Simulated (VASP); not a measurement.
All values below come from r2SCAN meta-GGA, VASP's PBE PAW potentials (set 64) (plane waves; VASP).

Gaps are without spin-orbit coupling.

- volume per atom = 18.67 Å³/atom
- band gap (over mesh and band path) = 0.69 eV
- smallest direct gap (over mesh and band path) = 0.69 eV

Q: Which relaxed crystal gives these values?
A) Rb2H4Pt, P4_2/mnm (136)
B) PtS, P4_2/mmc (131)
C) KCl, Fm-3m (225)
D) InSe, P6_3/mmc (194)

A: B, PtS, P4_2/mmc (131)
